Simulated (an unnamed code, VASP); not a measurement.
# Cross-check of Pb (Pb(100) film of 5 layers) between VASP and the unnamed code

Wanted: the spread between two codes on one cell, functional and k mesh. Of the first pair: The structure shown is the start of the unnamed-code relaxation below; VASP solves that cell, so the two are compared at the walk's first step.

Program: the unnamed code. Level of theory: plane waves, with VASP 6.6.1 beside it; LDA. Results are calculated unless marked as measured.

## (1) Starting point

The cell holds 5 atoms: 5 Pb. Cell: a = 3.500 Å, b = 3.500 Å, c = 43.600 Å, α = 90.0°, β = 90.0°, γ = 90.0°. It derives from Pb. Vacuum lies along c. The height across the vacuum is the one that the program set for its solve, not the one typed.

## (2) the unnamed code: relaxation, LDA

The unnamed code runs on its default PAW (the set named soft_2) files.

The two programs are compared at the cell with which this relaxation starts, whose forces are those of its first step.

input.yaml

```yaml
crystal:
  lattice:
    - [3.50018, 0.0, 0.0]
    - [0.0, 3.50018, 0.0]
    - [0.0, 0.0, 20.9]
  atoms:
    - { symbol: Pb, position: [0.0, 0.0, 0.26315789] }
    - { symbol: Pb, position: [0.5, 0.5, 0.38157895] }
    - { symbol: Pb, position: [0.0, 0.0, 0.5] }
    - { symbol: Pb, position: [0.5, 0.5, 0.61842105] }
    - { symbol: Pb, position: [0.0, 0.0, 0.73684211] }
  periodic: [true, true, false]
kpoints:
  mp_grid: { grid: [8, 8, 1] }
hamiltonian:
  xc: lda
scf:
  occupations: { method: gaussian, width: 0.1 }
output:
  forces: true
  stress: true
  eigenvalues: true
  write_density: true
  write_potential: true
  elf: true
  volumetric_format: npy
relax:
  adjacent_minimum: "off"
  f_tol: 0.005
  max_steps: 80
  cell: { stress_2d_tol: 0.02 }
```

On the command line:

```bash
dft run input.yaml --threads 4 --pin off --max-ram 16384MiB --backend cpu --events-out ev --progress --plain --runs-dir out
```

Numbers of over 12 decimals in the logs are rounded to 6 here.

Log:

```text
Warning: crystal.periodic: the lattice vector that does not repeat stood 0.000° off the slab's normal, 20.900 Å along it as the deck builds it. The run solves the slab on a vector along the normal, 43.600 Å long, with every atom where it was (on the deck's vector they left 11.00 Å outside them, and the widest stretch free of ions among them is 2.48 Å). A fractional position that the run reports is one of the run's ce [...]
crystal.periodic: the lattice vector that does not repeat stood 0.000° off the slab's normal, 20.900 Å along it as the deck builds it. The run solves the slab on a vector along the normal, 43.600 Å long, with every atom where it was (on the deck's vector they left 11.00 Å outside them, and the widest stretch free of ions among them is 2.48 Å). A fractional position that the run reports is one of the run's cell, which [...]
Engine: dft, aarch64-unknown-linux-gnu
Pseudopotentials: kind: paw
Pseudopotential: Pb, paw, valence charge 14, recommended cutoff 420 eV (normal), Pb.paw
Functional definition: SPW92
  exchange = slater_x
  correlation = pw_c
Crystal: 5 atoms, lattice volume = 534.155 Å³
Basis set: ecut = 420 eV, 10381 PW (Γ)
Bands: 42, of which v1, the nominal top of the filled ones, is band 35 counted from 1 (34 counted from 0)
Symmetry: 16 space group operations
Space group: P4/mmm (ITA 123), of the structure as read, at distance tolerance 8.1e-5 Å
k-points: 15 of 64
Non-local potential: Pb, projectors of the file, l = 0: 2, l = 1: 2, l = 2: 2, l = 3: 2
PAW form: soft (Blöchl's): semilocal exchange-correlation on the pseudo side does not see the compensation charge
PAW frozen core: Pb, regenerated for the run's functional, and the local potential with it (the file was generated under x = pbe(κ = 0.804, μ = 0.219515), c = pbe(β = 0.066725))
PAW one-centre angular grid: Pb, 590 points (default); XC on 64 Gauss nodes
Initial density: superposition of atomic densities (neutral atoms: chi_scale 0, normalization atom), corrected by the library's trained network
Initial wavefunctions: pseudopotential atomic-orbital guess
Functional: x = slater, c = lda
SCF iter   1: F=—  HF=-58010.882489 eV  |F-HF|=—  |Δ(HF+E_count)|=         —  Δρ=2.56e-3  dr2=2.10e-2  ethr=1.77e-3  ⟨swp⟩=10.3  Hψ=3551  notcnv=0
preconditioner: auto → LDOS  [metal: Δε(μ)=0.042 eV  Ē_g=15.653 eV  σ=0.100 eV  W_gap=0.23  n_scr=70 (ndim 8)  ℏωp=13.4 eV  f_vac=0.674  D(μ)=3.80/eV (n_scr^D=14)  β→1.0]
SCF iter   2: F=—  HF=-58010.881397 eV  |F-HF|=—  |Δ(HF+E_count)|=   1.09e-3  Δρ=1.09e-3  dr2=5.29e-3  ethr=3.01e-5  ⟨swp⟩=3.1  Hψ=1505  notcnv=0  defer=14
SCF iter   3: F=—  HF=-58010.879196 eV  |F-HF|=—  |Δ(HF+E_count)|=   2.20e-3  Δρ=2.79e-4  dr2=4.20e-4  ethr=7.55e-6  ⟨swp⟩=3.3  Hψ=1581  notcnv=0  defer=14
[...]
Initial wavefunctions: pseudopotential atomic-orbital guess (no wavefunctions were taken with the density)
iter 1 solved again at ethr=6.17e-7 eV; its pass at ethr=3.10e-3 eV (dr2=4.32e-4 eV) is discarded
SCF iter   1: F=—  HF=-58011.127474 eV  |F-HF|=—  |Δ(HF+E_count)|=         —  Δρ=6.16e-5  dr2=3.18e-6  ethr=6.17e-7  ⟨swp⟩=5.3  Hψ=6401  notcnv=0
preconditioner: auto → LDOS  [metal: Δε(μ)=0.058 eV  Ē_g=15.916 eV  σ=0.100 eV  W_gap=0.31  n_scr=62 (ndim 8)  ℏωp=14.1 eV  f_vac=0.671  D(μ)=2.92/eV (n_scr^D=14)  β→1.0]
SCF iter   2: F=—  HF=-58011.127446 eV  |F-HF|=—  |Δ(HF+E_count)|=   2.80e-5  Δρ=1.21e-5  dr2=4.90e-7  ethr=4.55e-9  ⟨swp⟩=3.3  Hψ=1695  notcnv=0
SCF iter   3: F=—  HF=-58011.127446 eV  |F-HF|=—  |Δ(HF+E_count)|=   1.70e-7  Δρ=3.95e-6  dr2=6.03e-8  ethr=7.00e-10  ⟨swp⟩=2.7  Hψ=1211  notcnv=0
SCF iter   4: F=—  HF=-58011.127446 eV  |F-HF|=—  |Δ(HF+E_count)|=   2.27e-8  Δρ=7.10e-7  dr2=1.70e-9  ethr=8.62e-11  ⟨swp⟩=3.0  Hψ=1596  notcnv=0
SCF iter   5: F=—  HF=-58011.127446 eV  |F-HF|=—  |Δ(HF+E_count)|=  5.97e-10  Δρ=1.29e-7  dr2=1.28e-10  ethr=2.43e-12  ⟨swp⟩=3.6  Hψ=1615  notcnv=0
SCF iter   6: F=—  HF=-58011.127446 eV  |F-HF|=—  |Δ(HF+E_count)|=  1.31e-10  Δρ=4.18e-8  dr2=2.12e-11  ethr=1.00e-12  ⟨swp⟩=1.3  Hψ=717  notcnv=0
SCF iter   7: F=—  HF=-58011.127446 eV  |F-HF|=—  |Δ(HF+E_count)|=  3.64e-11  Δρ=2.05e-8  dr2=2.44e-12  ethr=1.00e-12  ⟨swp⟩=13.9  Hψ=5263  notcnv=0
SCF iter   8: F=-58011.127446 eV  HF=-58011.127446 eV  |F-HF|=2.91e-11  |Δ(HF+E_count)|=  5.09e-11  Δρ=3.85e-9  dr2=1.49e-13  ethr=1.00e-12  ⟨swp⟩=6.8  Hψ=3180  notcnv=0
SCF 6 converged in 8 iterations: F = -58011.127446 eV  dr2 = 1.49e-13
relax step   6: F+E_penalty+E_count = -58011.12744554 eV  Δ(F+E_penalty+E_count) = +1.294e-3 eV  max|allowed force component| = 9.779e-5 eV/Å  Δτ_max = 0.0000 Å  P = -0.013 N/m  Ω = 488.745 Å³  fix = [c, alpha, beta]  reactions: c +0.000 N/m  stress off target by 1.32e-2 N/m on what of the cell is left free  SCF on the basis re-selected at this cell (its energy is not comparable with the rows above)  (8 SCF iters)
basis re-selected at this cell: Δ(F+E_penalty+E_count) = +1.294e-3 eV, ΔP = -0.014 N/m vs the last step (what re-selecting the basis moved, of the pressure what is left beyond the Pulay correction that the steps carried, after the strain that the cell walked since its last selection, with what the two solves' SCF thresholds leave and, on support functions, any second-order correction that the steps lacked; it is no m [...]
WARN: The output density's exchange-correlation potential varies sharply where the density is thin. Do not read a vacuum level from v_tot or v_xc, or from such a field of the output density. On a cell that repeats whose density bears no net charge and no dipole along the vacuum's axis use v_es (v_loc + v_h of the components); under efield.dipole_correction with no amplitude use v_es + v_field, which holds any externa [...]
SCF converged after 8 iterations
Free energy (F): -58011.127446 eV
Harris-Foulkes:  -58011.127446 eV  (|F-HF|=2.91e-11)
Internal energy: -58011.112848 eV  (E = F + TS)
E sigma→0 (E₀):  -58011.120147 eV
Entropy (-TS):   -0.014597 eV (-2.919 meV/atom)
Fermi energy:    -4.032321 eV
--- Per-component energies (eV) ---
  E_band       = -1224.145598
  E_kinetic    = 1451.128816
  E_local      = -270042.060226  (includes V_loc(G=0)·N_el)
  E_nonlocal   = 1768.175246
  E_hartree    = 133975.715825
  E_xc         = -1097.222929
  E_vxc        = -669.571631  (∫ρ·V_xc dr)
  E_paw        = -50512.700503  (= ΣΔE_a)
  E_vpaw       = -1683.249736  (= ΣTr[D̂ρ^β])
  E_aug_tail   = 0.000243  (compensation charges beyond the density's cutoff)
  E_ewald      = 126446.239248
  E_core_change = -0.388568  (= ΣΔE_core)
  E_smearing   = -0.014597  (= −TS)
  E_closure    = 0.000000  (closes the sum)
  Σ components = -58011.127446   (vs F -58011.127446, Δ=0.00e0)
--- Forces (eV/Å), atoms counted from 1 ---
  atom   1  Pb     0.00000000    -0.00000000     0.00006233
  atom   2  Pb     0.00000000     0.00000000    -0.00009779
  atom   3  Pb     0.00000000     0.00000000     0.00000000
  atom   4  Pb     0.00000000     0.00000000     0.00009779
  atom   5  Pb    -0.00000000    -0.00000000    -0.00006233
  max |Σ_I F_I| component: 3.97e-23 eV/Å
--- 2D stress c σ (N/m, compression-positive) ---
       -0.013216       0.000000       0.000000
        0.000000      -0.013216       0.000000
        0.000000       0.000000       0.000000
  P = ½ c Tr σ = -0.0132 N/m
--- Band table (eV; the first three rows and the last of 15) ---
  k-point 0: bands = [... 31 lower, -5.4899, -3.2692, -1.2383 (-1.2385°), -0.9487 (-0.9487°), -0.9487 (-0.9487°), -0.4953 (-0.4953°), -0.4953 (-0.4953°), -0.2858 (-0.3011°), ... 3 higher]
  k-point 1: bands = [... 31 lower, -5.3857, -3.6875, -2.7444, -1.9465, -1.7454 (-1.7454°), -0.6876 (-0.6876°), -0.4808 (-0.4819°), -0.3886 (-0.3912°), ... 3 higher]
  k-point 2: bands = [... 31 lower, -5.8623, -5.4234, -4.9078, -3.6201, -3.1583, -1.6910, -1.5778, -0.0146 (-0.0155°), ... 3 higher]
  k-point 14: bands = [... 31 lower, -6.9681, -6.5166, -6.5166, -5.2661, -5.2661, -3.7718, -3.7718, -3.0487, ... 3 higher]
  ° read free of the cell's end (the report's vacuum.weakly_bound_levels)
--- Relaxed structure (5 steps of the walk, 5 accepted, 1 SCFs on fresh bases) ---
  F+E_penalty+E_count = -58011.12744554 eV   max|allowed force component| = 9.779e-5 eV/Å   (the final SCF, on the basis selected at the relaxed cell)
  cell:  # Å, volume = 488.7447 Å³
    - [3.348095, 0, 0.0]
    - [0, 3.348095, 0.0]
    - [0.0, 0.0, 43.600000396]
  atoms:
    - { symbol: Pb, position: [0, 0, 0.123914] }
    - { symbol: Pb, position: [0.5, 0.5, 0.178466] }
    - { symbol: Pb, position: [0, 0, 0.239679] }
    - { symbol: Pb, position: [0.5, 0.5, 0.300892] }
    - { symbol: Pb, position: [0, 0, 0.355444] }
```

Wall time 44 s (4 threads of Arm Neoverse V1, shared host); peak memory 0.97 GiB.

The column dr2 measures how far the density is from self-consistency, as an energy; F and HF (Harris–Foulkes) agree once it is small.

## (3) VASP: single point, LDA, start cell, pair 1

The same cell, functional (in two slightly different forms), mesh and smearing now go to VASP, with its own data sets.

Lines of VASP's logs that name or quote its potential files are left out.

INCAR

```
SYSTEM = Pb
PREC = Accurate
ENCUT = 400
EDIFF = 1E-06
NELM = 120
ISMEAR = 0
SIGMA = 0.1
LREAL = .FALSE.
ALGO = Normal
GGA = PW92
NBANDS = 43
LORBIT = 11
LWAVE = .FALSE.
LCHARG = .FALSE.
ISIF = 2
LDIPOL = .TRUE.
IDIPOL = 3
DIPOL = 0.5 0.5 0.24
LVHAR = .TRUE.
LASPH = .TRUE.
GGA_COMPAT = .FALSE.
NELMDL = -8
KPAR = 2
```

POSCAR

```
Pb
1.0
    3.5001800000      0.0000000000      0.0000000000
    0.0000000000      3.5001800000      0.0000000000
    0.0000000000      0.0000000000     43.6000000000
Pb
5
Direct
    0.0000000000      0.0000000000      0.1261467890
    0.5000000000      0.5000000000      0.1829128441
    0.0000000000      0.0000000000      0.2396788991
    0.5000000000      0.5000000000      0.2964449542
    0.0000000000      0.0000000000      0.3532110092
```

KPOINTS

```
Automatic mesh
0
Gamma
8 8 1
0 0 0
```

Potentials, in the order of the species: Pb_d (LDA family, release 64).

On the command line:

```bash
mpirun -np 2 vasp_std
```

Log:

```text
[banner, memory and clock lines left out]
running    2 mpi-ranks, on    1 nodes
 distrk:  each k-point on    1 cores,    2 groups
 distr:  one band on    1 cores,    1 groups

 POSCAR found type information on POSCAR Pb
 POSCAR found :  1 types and       5 ions
|                                                                             |
|               ----> ADVICE to this user running VASP <----                  |
|                                                                             |
|     You enforced a specific xc type in the INCAR file but a different       |
|     [... a line on the potential file left out ...]
|     I HOPE YOU KNOW WHAT YOU ARE DOING!                                     |
|                                                                             |

 LDA part: xc-table for (Slater(with rela. corr.)+PW92), standard interpolation
 POSCAR, INCAR and KPOINTS ok, starting setup
 FFT: planning ... GRIDC
 FFT: planning ... GRID_SOFT
 FFT: planning ... GRID
 WAVECAR not read
 entering main loop
       N       E                     dE             d eps       ncg     rms          rms(c)
DAV:   1     0.700755802738E+03    0.70076E+03   -0.27959E+04  1634   0.114E+03
DAV:   2     0.410544276021E+02   -0.65970E+03   -0.65365E+03  1420   0.392E+02
DAV:   3    -0.179424304412E+02   -0.58997E+02   -0.58565E+02  1523   0.166E+02
DAV:   4    -0.204505513033E+02   -0.25081E+01   -0.25063E+01  1566   0.454E+01
DAV:   5    -0.205418980253E+02   -0.91347E-01   -0.91344E-01  1685   0.698E+00
DAV:   6    -0.205446382350E+02   -0.27402E-02   -0.27402E-02  1913   0.144E+00
DAV:   7    -0.205446918234E+02   -0.53588E-04   -0.53588E-04  2039   0.133E-01
DAV:   8    -0.205446926965E+02   -0.87311E-06   -0.87266E-06  1670   0.195E-02    0.136E+00
DAV:   9    -0.204179964347E+02    0.12670E+00   -0.63536E-01  1789   0.977E+00    0.837E-01
DAV:  10    -0.203835996304E+02    0.34397E-01   -0.29286E-01  1626   0.577E+00    0.460E-01
DAV:  11    -0.203675236805E+02    0.16076E-01   -0.10822E-01  1532   0.347E+00    0.224E-01
DAV:  12    -0.203658893466E+02    0.16343E-02   -0.10904E-02  1594   0.137E+00    0.117E-01
DAV:  13    -0.203648020336E+02    0.10873E-02   -0.27398E-03  1481   0.498E-01    0.653E-02
DAV:  14    -0.203646223969E+02    0.17964E-03   -0.93958E-04  1587   0.296E-01    0.368E-02
[...]
DAV:  20    -0.203656397766E+02   -0.66884E-04   -0.47835E-06  1005   0.313E-02    0.269E-03
DAV:  21    -0.203657159081E+02   -0.76131E-04   -0.74424E-06  1276   0.287E-02    0.274E-03
DAV:  22    -0.203657320950E+02   -0.16187E-04   -0.94226E-07   983   0.184E-02    0.167E-03
DAV:  23    -0.203657565185E+02   -0.24424E-04   -0.28553E-06   959   0.196E-02    0.189E-03
DAV:  24    -0.203657606932E+02   -0.41747E-05   -0.47579E-07   954   0.105E-02    0.795E-04
DAV:  25    -0.203657640965E+02   -0.34034E-05   -0.25832E-07   845   0.586E-03    0.294E-04
DAV:  26    -0.203657670103E+02   -0.29138E-05   -0.10834E-07   880   0.426E-03    0.118E-04
DAV:  27    -0.203657677517E+02   -0.74132E-06   -0.18322E-08   882   0.102E-03
   1 F= -.20365768E+02 E0= -.20356224E+02  d E =-.190867E-01
```

Hardware: 2 MPI ranks of AMD EPYC 7571, shared host.

(Continued in part 2 of 2.)

[Lines on the potential files, build, host, timing and source positions are cut from VASP's logs without a mark.]

[Logs are printed without paths, hosts, clocks, repeated set-up lines and the standing remarks that a program may print on its own settings, such as how far it seeks lower states.]

[Hosts, paths, dates, database ids (printed as entryN), source tags and the programs' standing remarks are cut or masked in the printed files.]

[VASP runs that did not converge can be left out without a line of their own.]
